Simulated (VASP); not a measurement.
Level of theory: LDA (Ceperley-Alder, Perdew-Zunger), VASP's LDA PAW potentials (set 64) (plane waves; VASP).

Input for VASP

**INCAR**
```
! general
SYSTEM =Mg2Ge
PREC   =Accurate
ENCUT  =300
LREAL  =.False.
LASPH  =.True.

! electronic loop
EDIFF  =1E-6
NELM   =100
ALGO   =Normal
LMAXMIX=4

! smearing
ISMEAR =-1
SIGMA  =0.05

! ions
ISIF   =2

! output
LWAVE  =.False.
LCHARG =.False.
```

KPOINTS:
```
Automatic mesh
0
Gamma
5 5 5
0 0 0
```

POSCAR:
```
Mg2Ge
1
    0.0000000000     3.1311000000     3.1311000000
    3.1311000000     0.0000000000     3.1311000000
    3.1311000000     3.1311000000     0.0000000000
Mg Ge
2 1
Direct
  0.2500000000   0.2500000000   0.2500000000
  0.7500000000   0.7500000000   0.7500000000
  0.0000000000   0.0000000000   0.0000000000
```

POTCAR, in this order: Mg Ge_d (LDA.64 set). Program: vasp_std.

The run wrote:

### OSZICAR
```
       N       E                     dE             d eps       ncg     rms          rms(c)
DAV:   1     0.677709609652E+02    0.67771E+02   -0.70842E+03   260   0.176E+03
DAV:   2    -0.227676694734E+01   -0.70048E+02   -0.67967E+02   270   0.340E+02
DAV:   3    -0.102297415282E+02   -0.79530E+01   -0.79138E+01   325   0.840E+01
DAV:   4    -0.104258830117E+02   -0.19614E+00   -0.19610E+00   295   0.137E+01
DAV:   5    -0.104296685842E+02   -0.37856E-02   -0.37855E-02   341   0.211E+00    0.352E+00
DAV:   6    -0.993668303977E+01    0.49299E+00   -0.66772E-01   310   0.440E+00    0.182E+00
DAV:   7    -0.982877856760E+01    0.10790E+00   -0.31799E-01   295   0.368E+00    0.539E-01
DAV:   8    -0.982584840270E+01    0.29302E-02   -0.17845E-02   315   0.214E+00    0.120E-01
DAV:   9    -0.982549901784E+01    0.34938E-03   -0.13448E-03   330   0.662E-01    0.269E-02
DAV:  10    -0.982548650304E+01    0.12515E-04   -0.80659E-05   285   0.744E-02    0.718E-03
DAV:  11    -0.982548839263E+01   -0.18896E-05   -0.87621E-06   320   0.367E-02    0.420E-03
DAV:  12    -0.982548770380E+01    0.68882E-06   -0.26132E-06   290   0.169E-02
   1 F= -.98254877E+01 E0= -.98249996E+01  d E =-.976209E-03
```

OUTCAR:
```
------------------------ aborting loop because EDIFF is reached ----------------------------------------
  FORCE on cell =-STRESS in cart. coord.  units (eV):
  Direction    XX          YY          ZZ          XY          YZ          ZX
  --------------------------------------------------------------------------------------
  Total       -0.1512204     -0.1512204     -0.1512204      0.0000000     -0.0000000      0.0000000
  in kB       -3.9463909     -3.9463909     -3.9463909      0.0000000     -0.0000000      0.0000000
  external PRESSURE =      -3.9463909 kB  Pullay stress =       0.0000000 kB
  volume of cell :       61.39
      direct lattice vectors                 reciprocal lattice vectors
     0.000000000  3.131100000  3.131100000    -0.159688288  0.159688288  0.159688288
     3.131100000  0.000000000  3.131100000     0.159688288 -0.159688288  0.159688288
     3.131100000  3.131100000  0.000000000     0.159688288  0.159688288 -0.159688288
  FREE ENERGIE OF THE ION-ELECTRON SYSTEM (eV)
  ---------------------------------------------------
  free  energy   TOTEN  =        -9.8254877038 eV

  energy  without entropy=       -9.8245114944  energy(sigma->0) =       -9.82499960
```
(Selected blocks of OUTCAR.)

OUTCAR:
```
 val. band max:        3.7046197481   @ k =   0.0000   0.0000   0.0000

 cond. band min:       4.0493501128   @ k =   0.4000   0.4000   0.0000


 Fermi energy:         3.8582043759

 k-point     1 :       0.0000    0.0000    0.0000
  band No.  band energies     occupation
      1     -20.0667      2.00000
      2     -20.0667      2.00000
      3     -20.0667      2.00000
      4     -20.0452      2.00000
      5     -20.0452      2.00000
      6      -6.3201      2.00000
      7       3.7046      1.91142
      8       3.7046      1.91142
      9       3.7046      1.91142
     10       4.9473      0.00000
     11       6.6108      0.00000
     12       6.6108      0.00000
     13       6.6108      0.00000

 k-point     2 :       0.2000    0.0000    0.0000
  band No.  band energies     occupation
      1     -20.0663      2.00000
      2     -20.0658      2.00000
      3     -20.0658      2.00000
      4     -20.0447      2.00000
      5     -20.0447      2.00000
      6      -5.9766      2.00000
      7       1.2763      2.00000
      8       3.3624      1.99990
      9       3.3624      1.99990
     10       5.3928      0.00000
     11       7.0839      0.00000
     12       7.0839      0.00000
     13       8.0824      0.00000

 k-point     3 :       0.4000    0.0000    0.0000
  band No.  band energies     occupation
      1     -20.0667      2.00000
      2     -20.0656      2.00000
      3     -20.0656      2.00000
      4     -20.0454      2.00000
      5     -20.0454      2.00000
      6      -5.1892      2.00000
      7      -0.9635      2.00000
      8       2.9962      2.00000
      9       2.9962      2.00000
     10       4.9188      0.00000
     11       6.6189      0.00000
     12       6.6189      0.00000
     13       8.7329      0.00000

 k-point     4 :       0.2000    0.2000    0.0000
  band No.  band energies     occupation
      1     -20.0668      2.00000
      2     -20.0653      2.00000
      3     -20.0653      2.00000
...
```

At this cut-off the stress carries a Pulay error, which pulls relaxed volumes low.

The structure is a typed Mg2Ge crystal. The cell was not relaxed at this level, and its volume differs by -5.9 % from the start's.
